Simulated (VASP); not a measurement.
# WS2 in VASP: a series of runs, part 2 of 3

VASP 6.6.1. The steps go on from the part before.

## 3. Single point, PBEsol

This run uses another cell than the first one, of 31.55 Å³/atom, 0.691 times its volume.

The input, INCAR:

```
SYSTEM = WS2
PREC = Accurate
ENCUT = 520
EDIFF = 1E-7
ISMEAR = 0
SIGMA = 0.01
LREAL = .False.
LASPH = .True.
NELM = 80
ALGO = Normal
ISIF = 2
LWAVE = .False.
LCHARG = .False.
GGA = PS
NBANDS = 20
LUSENCCL = .False.
```

The input, KPOINTS:

```
regular mesh
0
Gamma
  9 9 1
  0 0 0
```

The input, POSCAR:

```
WS2
1.0
    3.1238690978      0.0000000000      0.0000000000
   -1.5619345489      2.7053499968      0.0000000000
    0.0000000000      0.0000000000     11.2000000000
W S
1 2
Direct
    0.3333333333      0.6666666667      0.5000000000
    0.6666666667      0.3333333333      0.6404121965
    0.6666666667      0.3333333333      0.3595878035
```

Potentials or basis: VASP PAW PBE potentials, release 64 (W_sv, S).

The run is started by

```
cat potpaw_PBE.64/W_sv/POTCAR potpaw_PBE.64/S/POTCAR > POTCAR
mpirun -np 1 vasp_std > vasp.out
```

OUTCAR:

```text
SYSTEM = WS2
   PREC = Accurate
   ENCUT = 520
   EDIFF = 1E-7
   ISMEAR = 0
   LREAL = .False.
   LASPH = .True.
   NELM = 80
   ISIF = 2
   GGA = PS

 ion  position               nearest neighbor table
   1  0.333  0.667  0.500-   2 2.39   3 2.39   2 2.39   3 2.39   2 2.39   3 2.39
   2  0.667  0.333  0.640-   1 2.39   1 2.39   1 2.39
   3  0.667  0.333  0.360-   1 2.39   1 2.39   1 2.39

  LATTYP: Found a hexagonal cell.
 ALAT       =     3.1238690978
 C/A-ratio  =     3.5852974787

  Lattice vectors:

 A1 = (   3.1238690978,   0.0000000000,   0.0000000000)
 A2 = (  -1.5619345489,   2.7053499968,   0.0000000000)
 A3 = (   0.0000000000,   0.0000000000,  11.2000000000)

Analysis of symmetry for initial positions (statically):
=====================================================================
 Subroutine PRICEL returns:
 Original cell was already a primitive cell.

 Routine SETGRP: Setting up the symmetry group for a
 hexagonal supercell.

 Subroutine GETGRP returns: Found 12 space group operations
 (whereof 12 operations were pure point group operations)
 out of a pool of 24 trial point group operations.

The static configuration has the point symmetry D_3h.

Analysis of symmetry for dynamics (positions and initial velocities):
=====================================================================
 Subroutine PRICEL returns:
 Original cell was already a primitive cell.

 Routine SETGRP: Setting up the symmetry group for a
 hexagonal supercell.

 Subroutine GETGRP returns: Found 12 space group operations
 (whereof 12 operations were pure point group operations)
 out of a pool of 24 trial point group operations.

The dynamic configuration has the point symmetry D_3h.

 Subroutine INISYM returns: Found 12 space group operations
 (whereof 12 operations are pure point group operations),
 and found     1 'primitive' translations

----------------------------------------------------------------------------------------

                                     Primitive cell

  volume of cell :      94.6530

  direct lattice vectors                    reciprocal lattice vectors
     3.123869098  0.000000000  0.000000000     0.320115846  0.184818970 -0.000000000
    -1.561934549  2.705349997  0.000000000     0.000000000  0.369637940  0.000000000
     0.000000000  0.000000000 11.200000000     0.000000000 -0.000000000  0.089285714

  length of vectors
     3.123869098  3.123869098 11.200000000     0.369637940  0.369637940  0.089285714

  position of ions in fractional coordinates (direct lattice)
     0.333333333  0.666666667  0.500000000
     0.666666667  0.333333333  0.640412197
     0.666666667  0.333333333  0.359587803

  ion indices of the primitive-cell ions
   primitive index   ion index
                 1           1
                 2           2
                 3           3

----------------------------------------------------------------------------------------

 KPOINTS: regular mesh

Automatic generation of k-mesh.
 Grid dimensions read from file:
 generate k-points for:    9    9    1

 Generating k-lattice:

  Cartesian coordinates                     Fractional coordinates (reciprocal lattice)
     0.035568427  0.020535441 -0.000000000     0.111111111 -0.000000000  0.000000000
     0.000000000  0.041070882  0.000000000     0.000000000  0.111111111  0.000000000
     0.000000000 -0.000000000  0.089285714     0.000000000  0.000000000  1.000000000

  Length of vectors
     0.041070882  0.041070882  0.089285714

  Shift w.r.t. Gamma in fractional coordinates (k-lattice)
     0.000000000  0.000000000  0.000000000

 Subroutine IBZKPT returns following result:
 ===========================================

 Found     12 irreducible k-points:

 Following reciprocal coordinates:
            Coordinates               Weight
  0.000000  0.000000  0.000000      1.000000
  0.111111  0.000000  0.000000      6.000000
  0.222222  0.000000  0.000000      6.000000
  0.333333  0.000000  0.000000      6.000000
  0.444444  0.000000  0.000000      6.000000
  0.111111  0.111111  0.000000      6.000000
  0.222222  0.111111  0.000000     12.000000
  0.333333  0.111111  0.000000     12.000000
  0.444444  0.111111  0.000000      6.000000
  0.222222  0.222222  0.000000      6.000000
  0.333333  0.222222  0.000000     12.000000
  0.333333  0.333333  0.000000      2.000000
   k-points           NKPTS =     12   k-points in BZ     NKDIM =     12   number of bands    NBANDS=     20
   number of dos      NEDOS =    301   number of ions     NIONS =      3
   total plane-waves  NPLWV =  48384
   dimension x,y,z NGX =    24 NGY =   24 NGZ =   84
   dimension x,y,z NGXF=    48 NGYF=   48 NGZF=  168
   ions per type =               1   2
   NGX,Y,Z   is equivalent  to a cutoff of  12.77, 12.77, 12.47 a.u.
   NGXF,Y,Z  is equivalent  to a cutoff of  25.54, 25.54, 24.94 a.u.
 SYSTEM =  WS2
   PREC   = accura    normal or accurate (medium, high low for compatibility)
   ISTART =      0    job   : 0-new  1-cont  2-samecut
   ICHARG =      2    charge: 1-file 2-atom 10-const
   ISPIN  =      1    spin polarized calculation?
   LNONCOLLINEAR =      F non collinear calculations
   LSORBIT =      F    spin-orbit coupling
   LASPH  =      T    aspherical Exc in radial PAW
   ENCUT  =  520.0 eV  38.22 Ry    6.18 a.u.   5.81  5.81 20.82*2*pi/ulx,y,z
   NELM   =     80;   NELMIN=  2; NELMDL= -5     # of ELM steps
   EDIFF  = 0.1E-06   stopping-criterion for ELM
   LREAL  =      F    real-space projection
   EDIFFG = 0.1E-05   stopping-criterion for IOM
   NSW    =      0    number of steps for IOM
   IBRION =     -1    ionic relax: 0-MD 1-quasi-New 2-CG
   NFREE  =      0    steps in history (QN), initial steepest desc. (CG)
   ISIF   =      2    stress and relaxation
   ISYM   =      2    0-nonsym 1-usesym 2-fastsym
   POTIM  = 0.5000    time-step for ionic-motion
   TEBEG  =    0.0;   TEEND  =   0.0 temperature during run
   PSTRESS=    0.0 pullay stress
   NELECT =      26.0000    total number of electrons
   NUPDOWN=      -1.0000    fix difference up-down
   EMIN   =  10.00;   EMAX   =-10.00  energy-range for DOS
   EFERMI =   0.00;   METHOD = LEGACY
   ISMEAR =     0;   SIGMA  =   0.01  broadening in eV -4-tet -1-fermi 0-gaus
   EFERMI_NEDOS =   21; number of points for ismear=-14 and -15
   IALGO  =     38    algorithm
   IMIX   =      4    mixing-type and parameters
     AMIX     =   0.40;   BMIX     =  1.00
     AMIX_MAG =   1.60;   BMIX_MAG =  1.00
  volume/ion in A,a.u.               =      31.55       212.92
  Fermi-wavevector in a.u.,A,eV,Ry     =   1.064195  2.011037 15.408745  1.132511
  Thomas-Fermi vector in A             =   2.199705
   LORBIT       =      0    0 simple, 1 ext, 2 COOP (PROOUT), +10 PAW based schemes
   GGA     = PS    functional components
   LHFCALC =     F    Hartree Fock is set to
   AEXX    =    0.0000 exact exchange contribution
   IVDW    =     0    specifies the selected vdW correction
   LEPSILON=     F    determine dielectric tensor
   LRPA    =     F    only Hartree local field effects (RPA)
 non-spin polarized calculation
 Gauss-broadening in eV      SIGMA  =   0.01
  energy-cutoff  :      520.00
  volume of cell :       94.65
 maximum number of plane-waves:      2560
 NGX is ok and might be reduce to    24
   NGX = 11   NGY = 11   NGZ = 41

 number of electron      25.9999995 magnetization

 Free energy of the ion-electron system (eV)
  ---------------------------------------------------
  ext. energy  EPLUGINS =         0.00000000
  ---------------------------------------------------
  free energy    TOTEN  =       -25.24432468 eV

  energy without entropy =      -25.24432468  energy(sigma->0) =      -25.24432468

 E-fermi :   1.5406     XC(G=0):  -6.9187

 val. band max:        1.3036938408   @ k =   0.3333   0.3333   0.0000
 cond. band min:       3.3438521562   @ k =   0.3333   0.3333   0.0000
 fundamental gap:      2.0401583154
 Fermi energy:         1.5405646304

 k-point     1 :       0.0000    0.0000    0.0000
  band No.  band energies     occupation
      1     -72.5753      2.00000
      2     -36.8732      2.00000
      3     -36.6515      2.00000
      4     -36.6515      2.00000
      5     -13.6657      2.00000
      6     -11.9723      2.00000
[... 12 lines left out ...]
     19       7.0930      0.00000
[... 237 lines left out ...]
      4     -36.7867      2.00000
      5     -10.9568      2.00000
      6     -10.9392      2.00000
[... 12 lines left out ...]
     19       8.5624      0.00000
     20      10.7400      0.00000

------------------------ aborting loop because EDIFF is reached ----------------------------------------

  FORCE on cell =-STRESS in cart. coord.  units (eV):
  Direction    XX          YY          ZZ          XY          YZ          ZX
  --------------------------------------------------------------------------------------
  -------------------------------------------------------------------------------------
  Total        0.7941125      0.7941125      0.1962826     -0.0000000      0.0000000      0.0000000
  in kB       13.4418272     13.4418272      3.3224477     -0.0000000      0.0000000      0.0000000
  external PRESSURE =      10.0687007 kB  Pullay stress =       0.0000000 kB

 VOLUME and BASIS-vectors are now :
 -----------------------------------------------------------------------------
  energy-cutoff  :      520.00
  volume of cell :       94.65
      direct lattice vectors                 reciprocal lattice vectors
     3.123869098  0.000000000  0.000000000     0.320115846  0.184818970 -0.000000000
    -1.561934549  2.705349997  0.000000000     0.000000000  0.369637940  0.000000000
     0.000000000  0.000000000 11.200000000     0.000000000 -0.000000000  0.089285714

 POSITION                                       TOTAL-FORCE (eV/Angst)
 -----------------------------------------------------------------------------------
     -0.00000      1.80357      5.60000         0.000000      0.000000      0.000000
      1.56193      0.90178      7.17262         0.000000     -0.000000      0.070105
      1.56193      0.90178      4.02738         0.000000      0.000000     -0.070105
 -----------------------------------------------------------------------------------
    total drift:                               -0.000000      0.000000     -0.000000

  FREE ENERGIE OF THE ION-ELECTRON SYSTEM (eV)
  ---------------------------------------------------
  free  energy   TOTEN  =       -25.2443246841 eV

  energy  without entropy=      -25.2443246841  energy(sigma->0) =      -25.24432468
```

OSZICAR:

```text
N       E                     dE             d eps       ncg     rms          rms(c)
DAV:   1     0.184989739223E+03    0.18499E+03   -0.14664E+04   568   0.117E+03
DAV:   2    -0.155794471023E+02   -0.20057E+03   -0.19236E+03   608   0.297E+02
DAV:   3    -0.263128724416E+02   -0.10733E+02   -0.10639E+02   612   0.666E+01
DAV:   4    -0.265159095362E+02   -0.20304E+00   -0.20281E+00   608   0.983E+00
DAV:   5    -0.265213680065E+02   -0.54585E-02   -0.54583E-02   624   0.162E+00    0.287E+01
DAV:   6    -0.254432614093E+02    0.10781E+01   -0.52131E+00   540   0.156E+01    0.117E+01
DAV:   7    -0.253056850569E+02    0.13758E+00   -0.13811E+00   556   0.636E+00    0.488E+00
DAV:   8    -0.252473086855E+02    0.58376E-01   -0.30421E-01   532   0.360E+00    0.112E+00
DAV:   9    -0.252451528615E+02    0.21558E-02   -0.17344E-02   628   0.811E-01    0.653E-01
DAV:  10    -0.252435193438E+02    0.16335E-02   -0.84008E-03   608   0.635E-01    0.876E-02
DAV:  11    -0.252434981968E+02    0.21147E-04   -0.93661E-04   504   0.214E-01    0.870E-02
DAV:  12    -0.252436230957E+02   -0.12490E-03   -0.35189E-04   588   0.115E-01    0.432E-02
DAV:  13    -0.252440184370E+02   -0.39534E-03   -0.46804E-04   528   0.107E-01    0.336E-02
DAV:  14    -0.252442564672E+02   -0.23803E-03   -0.69413E-05   528   0.478E-02    0.134E-02
DAV:  15    -0.252443225723E+02   -0.66105E-04   -0.25507E-05   492   0.302E-02    0.844E-03
DAV:  16    -0.252443244227E+02   -0.18504E-05   -0.38670E-06   528   0.105E-02    0.428E-03
DAV:  17    -0.252443247139E+02   -0.29120E-06   -0.35621E-07   496   0.302E-03    0.160E-03
DAV:  18    -0.252443246841E+02    0.29815E-07   -0.62254E-08   472   0.164E-03
   1 F= -.25244325E+02 E0= -.25244325E+02  d E =0.000000E+00
```

Wall time 11 s (1 × NVIDIA H100 80GB with 1 thread of Intel Xeon Platinum 8481C at 2.70GHz (Sapphire Rapids), shared host); peak memory 1.2 GiB.

What came out:

```
Free energy            : -25.2443 eV
Largest force          : 0.070 eV/Å
Band gap on the k mesh : 2.04 eV, direct
```

Forces in eV/Å, atoms in the order of the input:
```
W    0.000  0.000  0.000
S    0.000  0.000  0.070
S    0.000  0.000 -0.070
```

Caveat: the PAW data sets were made with another functional, which shifts forces and pressure a little; spin-orbit coupling is left out, which moves the levels of the heavy elements. As with any semilocal functional, this PBEsol gap is likely too small.

(Continued in part 3 of 3.)
